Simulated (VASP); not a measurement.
These are LDA (Ceperley-Alder, Perdew-Zunger), VASP's LDA PAW potentials (set 64) (plane waves; VASP) values and carry that method's errors.

VASP ran on this input.

**POSCAR**
```
IrO2
1.0
  4.4554816628   0.0000000000   0.0000000000
  0.0000000000   4.4554816628   0.0000000000
  0.0000000000   0.0000000000   3.1429557674
Ir O
2 4
Cart
  2.2277408314   2.2277408314   1.5714778837
  0.0000000000   0.0000000000   0.0000000000
  3.0807447406   3.0807447406   0.0000000000
  1.3747369222   1.3747369222   0.0000000000
  3.6024777536   0.8530039092   1.5714778837
  0.8530039092   3.6024777536   1.5714778837
```

**KPOINTS**
```
Automatic mesh
0
Gamma
6 6 9
0 0 0
```

INCAR:
```
! general
SYSTEM   =  IrO2
PREC     =  Accurate
ENCUT    =  520
LREAL    =  .False.
LASPH    =  .True.

! electronic loop
EDIFF    =  1E-6
NELM     =  100
ALGO     =  Normal
LMAXMIX  =  6

! smearing
ISMEAR   =  1
SIGMA    =  0.1

! ions
IBRION   =  2
NSW      =  60
ISIF     =  3
EDIFFG   =  -0.02

! output
LWAVE    =  .False.
LCHARG   =  .False.
```

POTCAR, in this order: Ir O (LDA.64 set). Program: vasp_std.

Output

### OUTCAR
```
 ion  position               nearest neighbor table
   1  0.500  0.500  0.500-   5 1.94   6 1.94   3 1.98   4 1.98   3 1.98   4 1.98
   2  0.000  0.000  0.000-   3 1.94   4 1.94   5 1.98   6 1.98   5 1.98   6 1.98
   3  0.691  0.691  0.000-   2 1.94   1 1.98   1 1.98
   4  0.309  0.309  0.000-   2 1.94   1 1.98   1 1.98
   5  0.809  0.191  0.500-   1 1.94   2 1.98   2 1.98
   6  0.191  0.809  0.500-   1 1.94   2 1.98   2 1.98
  LATTYP: Found a simple tetragonal cell.
 ALAT       =     4.4554816628
 C/A-ratio  =     0.7054132427
 Subroutine PRICEL returns:
 Original cell was already a primitive cell.
 Subroutine GETGRP returns: Found 16 space group operations
The static configuration has the point symmetry D_2h.
 The point group associated with its full space group is D_4h.
The dynamic configuration has the point symmetry D_2h.
 Subroutine INISYM returns: Found 16 space group operations
 Subroutine IBZKPT returns following result:
 Found     50 irreducible k-points:

 Following reciprocal coordinates:
            Coordinates               Weight
  0.000000  0.000000  0.000000      1.000000
  0.166667  0.000000  0.000000      4.000000
  0.333333  0.000000  0.000000      4.000000
...
```

OSZICAR:
```
       N       E                     dE             d eps       ncg     rms          rms(c)
DAV:   1     0.488943029993E+03    0.48894E+03   -0.21585E+04  2508   0.168E+03
DAV:   2     0.787093299006E+01   -0.48107E+03   -0.47132E+03  2533   0.488E+02
DAV:   3    -0.540881323390E+02   -0.61959E+02   -0.60518E+02  3786   0.169E+02
DAV:   4    -0.564971032209E+02   -0.24090E+01   -0.23644E+01  3163   0.327E+01
DAV:   5    -0.565665001735E+02   -0.69397E-01   -0.69318E-01  3305   0.574E+00    0.542E+01
DAV:   6    -0.496507779769E+02    0.69157E+01   -0.48095E+01  3763   0.634E+01    0.235E+01
DAV:   7    -0.489879740938E+02    0.66280E+00   -0.59398E+00  3791   0.294E+01    0.157E+01
DAV:   8    -0.488205103204E+02    0.16746E+00   -0.54781E-01  3992   0.861E+00    0.780E-01
DAV:   9    -0.488172322702E+02    0.32781E-02   -0.31836E-02  3024   0.129E+00    0.395E-01
DAV:  10    -0.488158570178E+02    0.13753E-02   -0.56911E-03  3470   0.921E-01    0.129E-01
DAV:  11    -0.488157660043E+02    0.91013E-04   -0.93993E-04  3765   0.260E-01    0.388E-02
DAV:  12    -0.488157485935E+02    0.17411E-04   -0.84567E-05  3951   0.112E-01    0.101E-02
DAV:  13    -0.488157487655E+02   -0.17200E-06   -0.58909E-06  2873   0.194E-02
   1 F= -.48815749E+02 E0= -.48816026E+02  d E =-.488157E+02
       N       E                     dE             d eps       ncg     rms          rms(c)
DAV:   1    -0.488164346328E+02   -0.68604E-03   -0.91284E-02  2526   0.240E+00    0.181E-01
DAV:   2    -0.488162046567E+02    0.22998E-03   -0.19912E-03  3486   0.405E-01    0.141E-01
DAV:   3    -0.488160900008E+02    0.11466E-03   -0.13022E-04  3498   0.101E-01    0.525E-02
DAV:   4    -0.488160748580E+02    0.15143E-04   -0.26540E-05  3330   0.402E-02    0.126E-02
DAV:   5    -0.488160745344E+02    0.32359E-06   -0.18953E-06  1503   0.143E-02
   2 F= -.48816075E+02 E0= -.48816346E+02  d E =-.325769E-03
```

OUTCAR:
```
------------------------ aborting loop because EDIFF is reached ----------------------------------------
  FORCE on cell =-STRESS in cart. coord.  units (eV):
  Direction    XX          YY          ZZ          XY          YZ          ZX
  --------------------------------------------------------------------------------------
  Total       -0.1026321     -0.1026321     -0.0850490     -0.0000000      0.0000000      0.0000000
  in kB       -2.6340475     -2.6340475     -2.1827777     -0.0000000      0.0000000      0.0000000
  external PRESSURE =      -2.4836242 kB  Pullay stress =       0.0000000 kB
  volume of cell :       62.43
      direct lattice vectors                 reciprocal lattice vectors
     4.453327165  0.000000000  0.000000000     0.224551209 -0.000000000  0.000000000
     0.000000000  4.453327165  0.000000000    -0.000000000  0.224551209  0.000000000
     0.000000000  0.000000000  3.147755601     0.000000000  0.000000000  0.317686672
  FREE ENERGIE OF THE ION-ELECTRON SYSTEM (eV)
  ---------------------------------------------------
  free  energy   TOTEN  =       -48.8160745344 eV

  energy  without entropy=      -48.8168874356  energy(sigma->0) =      -48.81634550

 reached required accuracy - stopping structural energy minimisation
```
(Selected blocks of OUTCAR.)

File CONTCAR:
```
IrO2
   1.00000000000000
     4.4533271648491306    0.0000000000000000    0.0000000000000000
     0.0000000000000000    4.4533271648491306    0.0000000000000000
     0.0000000000000000    0.0000000000000000    3.1477556008329706
  Ir              O
     2     4
Direct
     0.5000000000000000    0.5000000000000000    0.5000000000000000
     0.0000000000000000    1.0000000000000000    0.0000000000000000
     0.6911713328456903    0.6911713328456903    1.0000000000000000
     0.3088286671543097    0.3088286671543097    0.0000000000000000
     0.8088286671543097    0.1911713328456903    0.5000000000000000
     0.1911713328456903    0.8088286671543097    0.5000000000000000
```

The structure comes from a computed database's IrO2 entry (P4_2/mnm); how it stands against other phases isn't given here. This run relaxes it. Symmetry was kept, so distortions that lower it aren't found. The start is the result of an earlier pass.
